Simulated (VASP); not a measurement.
These are r2SCAN meta-GGA, VASP's PBE PAW potentials (set 64) (plane waves; VASP 6.6.1) values and carry that method's errors.

VASP ran on this input.

### POSCAR
```
Mg3Sb2
1
    2.2838450970    -3.9557359042     0.0000000000
    2.2838450970     3.9557359042    -0.0000000000
    0.0000000000    -0.0000000000     7.2409554465
Mg Sb
3 2
Direct
  0.0000000000   0.0000000000   1.0000000000
  0.3333330000   0.6666670000   0.6336996144
  0.6666670000   0.3333330000   0.3663003856
  0.3333330000   0.6666670000   0.2283244740
  0.6666670000   0.3333330000   0.7716755260
```

File KPOINTS:
```
Automatic mesh
0
G
  5 5 3
0 0 0
```

INCAR:
```
! general
SYSTEM  = Mg3Sb2
PREC    = Accurate
ENCUT   = 400   ! plane-wave cut-off (eV)
LREAL   = .FALSE.   ! projection in real space or not
LASPH   = .TRUE.   ! aspherical one-centre terms

! electronic loop
EDIFF   = 1E-8
NELM    = 100   ! most electronic steps
ALGO    = Normal   ! blocked Davidson
LMAXMIX = 4   ! l cut-off of mixed one-centre charges
LMIXTAU = .TRUE.

! smearing
ISMEAR  = 0   ! Gaussian
SIGMA   = 0.05

! functional
METAGGA = R2SCAN

! ions
IBRION  = 1   ! quasi-Newton
NSW     = 30
ISIF    = 2   ! forces and stress, cell fixed
EDIFFG  = -0.001

! output
LWAVE   = .FALSE.
LCHARG  = .FALSE.
```

POTCAR, in this order: Mg Sb (PBE.64 set). Program: vasp_std.

Output

File OSZICAR:
```
       N       E                     dE             d eps       ncg     rms          rms(c)
DAV:   1    -0.903507561555E+01   -0.90351E+01   -0.45678E+03   288   0.834E+02
DAV:   2    -0.645410490503E+02   -0.55506E+02   -0.49759E+02   344   0.133E+02
DAV:   3    -0.679348400775E+02   -0.33938E+01   -0.33438E+01   360   0.353E+01
DAV:   4    -0.679856843785E+02   -0.50844E-01   -0.50763E-01   352   0.513E+00
DAV:   5    -0.679865600512E+02   -0.87567E-03   -0.87559E-03   360   0.776E-01    0.416E+00
DAV:   6    -0.667744398419E+02    0.12121E+01   -0.10474E+00   328   0.559E+00    0.303E+00
DAV:   7    -0.659167282190E+02    0.85771E+00   -0.42476E-01   316   0.463E+00    0.158E+00
DAV:   8    -0.662164081263E+02   -0.29968E+00   -0.70586E-01   316   0.550E+00    0.688E-01
DAV:   9    -0.661828582977E+02    0.33550E-01   -0.69959E-02   296   0.228E+00    0.417E-01
DAV:  10    -0.661803806422E+02    0.24777E-02   -0.26983E-02   320   0.102E+00    0.144E-01
DAV:  11    -0.662177694110E+02   -0.37389E-01   -0.50465E-02   288   0.213E+00    0.430E-02
DAV:  12    -0.662179998309E+02   -0.23042E-03   -0.14175E-03   360   0.259E-01    0.847E-02
DAV:  13    -0.662179389441E+02    0.60887E-04   -0.27922E-05   304   0.456E-02    0.830E-02
DAV:  14    -0.662179907853E+02   -0.51841E-04   -0.11930E-05   340   0.345E-02    0.906E-02
DAV:  15    -0.662181845208E+02   -0.19374E-03   -0.64774E-04   304   0.257E-01    0.234E-01
DAV:  16    -0.662181372744E+02    0.47246E-04   -0.81020E-05   304   0.781E-02    0.145E-01
DAV:  17    -0.662182150709E+02   -0.77797E-04   -0.22411E-05   304   0.472E-02    0.784E-02
DAV:  18    -0.662182228850E+02   -0.78141E-05   -0.48736E-05   296   0.621E-02    0.205E-02
DAV:  19    -0.662182242760E+02   -0.13910E-05   -0.39049E-06   328   0.200E-02    0.826E-03
DAV:  20    -0.662182233321E+02    0.94394E-06   -0.49790E-07   316   0.907E-03    0.392E-03
DAV:  21    -0.662182227610E+02    0.57113E-06   -0.18296E-06   304   0.105E-02    0.267E-03
DAV:  22    -0.662182225580E+02    0.20297E-06   -0.34539E-07   324   0.557E-03    0.145E-03
DAV:  23    -0.662182222864E+02    0.27161E-06   -0.92469E-08   320   0.223E-03    0.114E-03
DAV:  24    -0.662182220676E+02    0.21883E-06   -0.59842E-08   312   0.224E-03    0.337E-04
DAV:  25    -0.662182221905E+02   -0.12290E-06   -0.61580E-09   168   0.829E-04    0.596E-05
DAV:  26    -0.662182221311E+02    0.59335E-07   -0.54632E-10   156   0.249E-04    0.431E-05
DAV:  27    -0.662182221855E+02   -0.54340E-07   -0.70829E-10   156   0.210E-04    0.858E-06
DAV:  28    -0.662182221698E+02    0.15698E-07   -0.99543E-11   156   0.762E-05    0.336E-05
DAV:  29    -0.662182221741E+02   -0.43320E-08   -0.21047E-11   156   0.346E-05
   1 F= -.66218222E+02 E0= -.66218222E+02  d E =-.662182E+02
       N       E                     dE             d eps       ncg     rms          rms(c)
DAV:   1    -0.662182395033E+02   -0.17334E-04   -0.26847E-04   300   0.109E-01    0.276E-03
DAV:   2    -0.662182409659E+02   -0.14626E-05   -0.12649E-05   324   0.259E-02    0.113E-03
DAV:   3    -0.662182414432E+02   -0.47734E-06   -0.82793E-07   340   0.775E-03    0.434E-04
DAV:   4    -0.662182414078E+02    0.35370E-07   -0.14475E-07   320   0.279E-03    0.281E-04
DAV:   5    -0.662182416011E+02   -0.19325E-06   -0.13605E-08   212   0.116E-03    0.708E-05
DAV:   6    -0.662182414852E+02    0.11590E-06   -0.51100E-09   164   0.831E-04    0.376E-05
DAV:   7    -0.662182415630E+02   -0.77769E-07   -0.29320E-09   156   0.576E-04    0.289E-05
DAV:   8    -0.662182414974E+02    0.65584E-07   -0.14147E-09   156   0.397E-04    0.117E-05
DAV:   9    -0.662182415183E+02   -0.20873E-07   -0.25480E-10   156   0.147E-04    0.355E-06
DAV:  10    -0.662182415125E+02    0.57954E-08   -0.32171E-11   156   0.527E-05
   2 F= -.66218242E+02 E0= -.66218242E+02  d E =-.193384E-04
       N       E                     dE             d eps       ncg     rms          rms(c)
DAV:   1    -0.662182538401E+02   -0.12322E-04   -0.10191E-03   300   0.213E-01    0.542E-03
DAV:   2    -0.662182588509E+02   -0.50109E-05   -0.48333E-05   324   0.505E-02    0.221E-03
DAV:   3    -0.662182601320E+02   -0.12811E-05   -0.31330E-06   340   0.151E-02    0.852E-04
DAV:   4    -0.662182601066E+02    0.25401E-07   -0.54904E-07   320   0.543E-03    0.552E-04
DAV:   5    -0.662182604803E+02   -0.37367E-06   -0.57526E-08   340   0.229E-03    0.176E-04
DAV:   6    -0.662182602938E+02    0.18649E-06   -0.16626E-08   204   0.158E-03    0.831E-05
DAV:   7    -0.662182604383E+02   -0.14457E-06   -0.15548E-08   208   0.128E-03    0.577E-05
DAV:   8    -0.662182603039E+02    0.13440E-06   -0.68812E-09   176   0.886E-04    0.131E-05
DAV:   9    -0.662182603287E+02   -0.24731E-07   -0.66834E-10   156   0.211E-04    0.110E-05
DAV:  10    -0.662182603127E+02    0.15978E-07   -0.15601E-10   156   0.124E-04    0.116E-05
DAV:  11    -0.662182603111E+02    0.16121E-08   -0.88629E-11   156   0.101E-04
   3 F= -.66218260E+02 E0= -.66218260E+02  d E =-.187986E-04
```

**OUTCAR**
```
------------------------ aborting loop because EDIFF is reached ----------------------------------------
  FORCE on cell =-STRESS in cart. coord.  units (eV):
  Direction    XX          YY          ZZ          XY          YZ          ZX
  --------------------------------------------------------------------------------------
  Total        0.0363046      0.0363046      0.0042652      0.0000000      0.0000000     -0.0000000
  in kB        0.4445827      0.4445827      0.0522307      0.0000000      0.0000000     -0.0000000
  external PRESSURE =       0.3137987 kB  Pullay stress =       0.0000000 kB
  volume of cell :      130.83
      direct lattice vectors                 reciprocal lattice vectors
     2.283845097 -3.955735904  0.000000000     0.218929034 -0.126398731  0.000000000
     2.283845097  3.955735904  0.000000000     0.218929034  0.126398731  0.000000000
     0.000000000  0.000000000  7.240955447     0.000000000  0.000000000  0.138103322
 POSITION                                       TOTAL-FORCE (eV/Angst)
 -----------------------------------------------------------------------------------
      0.00000     -0.00000      0.00000        -0.000000      0.000000      0.000000
      2.28385      1.31858      4.58768         0.000000      0.000000     -0.000754
      2.28385     -1.31858      2.65328        -0.000000      0.000000      0.000754
      2.28385      1.31858      1.65512         0.000000      0.000000     -0.000288
      2.28385     -1.31858      5.58584        -0.000000     -0.000000      0.000288
 -----------------------------------------------------------------------------------
    total drift:                                0.000000      0.000000      0.000000
  FREE ENERGIE OF THE ION-ELECTRON SYSTEM (eV)
  ---------------------------------------------------
  free  energy   TOTEN  =       -66.2182603111 eV

  energy  without entropy=      -66.2182603111  energy(sigma->0) =      -66.21826031

 reached required accuracy - stopping structural energy minimisation
```
(Selected blocks of OUTCAR.)

CONTCAR:
```
Mg3Sb2
   1.00000000000000
     2.2838450969999999   -3.9557359042000000    0.0000000000000000
     2.2838450969999999    3.9557359042000000    0.0000000000000000
     0.0000000000000000    0.0000000000000000    7.2409554465000001
  Mg              Sb
     3     2
Direct
     0.0000000000000000    0.0000000000000000    0.0000000000000000
     0.3333330000000032    0.6666669999999968    0.6335736342656346
     0.6666669999999968    0.3333330000000032    0.3664263657343652
     0.3333330000000032    0.6666669999999968    0.2285772808087723
     0.6666669999999968    0.3333330000000032    0.7714227191912275
```

The compound is Mg3Sb2 in the a-la2o3 structure. This run relaxes the ions in a fixed cell. Symmetry was kept, so distortions that lower it aren't found. The start is the result of an earlier pass.
